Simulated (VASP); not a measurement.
These are PBE GGA, VASP's PBE PAW potentials (set 64) (plane waves; VASP 6.6.1) values and carry that method's errors.

Input for VASP

File POSCAR:
```
Li2S
5.7096730
  0.0000000000   0.5000000175   0.5000000175
  0.5000000175   0.0000000000   0.5000000175
  0.5000000175   0.5000000175   0.0000000000
Li S
2 1
Direct
  0.2500000000   0.2500000000   0.2500000000
  0.7500000000   0.7500000000   0.7500000000
  0.0000000000   0.0000000000   1.0000000000
```

KPOINTS:
```
k-points along high-symmetry lines
15
Line-mode
Reciprocal
  0.000000   0.000000   0.000000 ! GAMMA
  0.500000   0.000000   0.500000 ! X

  0.500000   0.000000   0.500000 ! X
  0.625000   0.250000   0.625000 ! U

  0.375000   0.375000   0.750000 ! K
  0.000000   0.000000   0.000000 ! GAMMA

  0.000000   0.000000   0.000000 ! GAMMA
  0.500000   0.500000   0.500000 ! L

  0.500000   0.500000   0.500000 ! L
  0.500000   0.250000   0.750000 ! W

  0.500000   0.250000   0.750000 ! W
  0.500000   0.000000   0.500000 ! X
```

INCAR:
```
SYSTEM = Li2S
PREC = Accurate
ENCUT = 520
EDIFF = 1E-7
NELM = 100
ALGO = Normal
LREAL = .FALSE.
LASPH = .TRUE.
ISMEAR = 0
SIGMA = 0.05
GGA = PE
LWAVE = .FALSE.
LCHARG = .FALSE.
LORBIT = 11
ICHARG = 11
```

POTCAR, in this order: Li_sv S (PBE.64 set). Program: vasp_std. Read from the step before: CHGCAR.

The resulting files:

### OSZICAR
```
       N       E                     dE             d eps       ncg     rms          rms(c)
DAV:   1     0.387418518171E+02    0.38742E+02   -0.56946E+03  1800   0.116E+03
DAV:   2    -0.570547455813E+01   -0.44447E+02   -0.41962E+02  2312   0.196E+02
DAV:   3    -0.110708910084E+02   -0.53654E+01   -0.53478E+01  3112   0.555E+01
DAV:   4    -0.114010348457E+02   -0.33014E+00   -0.32991E+00  2682   0.131E+01
DAV:   5    -0.114069040054E+02   -0.58692E-02   -0.58681E-02  2612   0.180E+00
DAV:   6    -0.114070333917E+02   -0.12939E-03   -0.12938E-03  2768   0.233E-01
DAV:   7    -0.114070354456E+02   -0.20540E-05   -0.20540E-05  2864   0.258E-02
DAV:   8    -0.114070355214E+02   -0.75775E-07   -0.75790E-07  2708   0.308E-03
   1 F= -.11407036E+02 E0= -.11407036E+02  d E =-.147891E-24
```

File OUTCAR:
```
 val. band max:        1.4272244931   @ k =   0.0000   0.0000   0.0000

 cond. band min:       4.8195462825   @ k =   0.5000   0.0000   0.5000



 k-point     1 :       0.0000    0.0000    0.0000
  band No.  band energies     occupation
      1     -42.7645      2.00000
      2     -42.7228      2.00000
      3      -9.5794      2.00000
      4       1.4272      2.00000
      5       1.4272      2.00000
      6       1.4272      2.00000
      7       5.6721      0.00000
      8       7.6536      0.00000
      9       7.6536      0.00000
     10       7.6536      0.00000

 k-point     2 :       0.0357    0.0000    0.0357
  band No.  band energies     occupation
      1     -42.7643      2.00000
      2     -42.7229      2.00000
      3      -9.5731      2.00000
      4       1.3797      2.00000
      5       1.4031      2.00000
      6       1.4031      2.00000
      7       5.7304      0.00000
      8       7.6637      0.00000
      9       7.6963      0.00000
     10       7.6964      0.00000

 k-point     3 :       0.0714    0.0000    0.0714
  band No.  band energies     occupation
      1     -42.7637      2.00000
      2     -42.7235      2.00000
      3      -9.5544      2.00000
      4       1.2470      2.00000
      5       1.3335      2.00000
      6       1.3335      2.00000
      7       5.8896      0.00000
      8       7.6936      0.00000
      9       7.8219      0.00000
     10       7.8219      0.00000

 k-point     4 :       0.1071    0.0000    0.1071
  band No.  band energies     occupation
      1     -42.7629      2.00000
      2     -42.7242      2.00000
      3      -9.5242      2.00000
      4       1.0528      2.00000
      5       1.2260      2.00000
      6       1.2260      2.00000
      7       6.1057      0.00000
      8       7.7419      0.00000
      9       8.0226      0.00000
     10       8.0227      0.00000

 k-point     5 :       0.1429    0.0000    0.1429
  band No.  band energies     occupation
...
```

The density is held fixed in this step, so its total energy and stress have no physical meaning.

The compound is Li2S in the antifluorite structure. It was relaxed first.
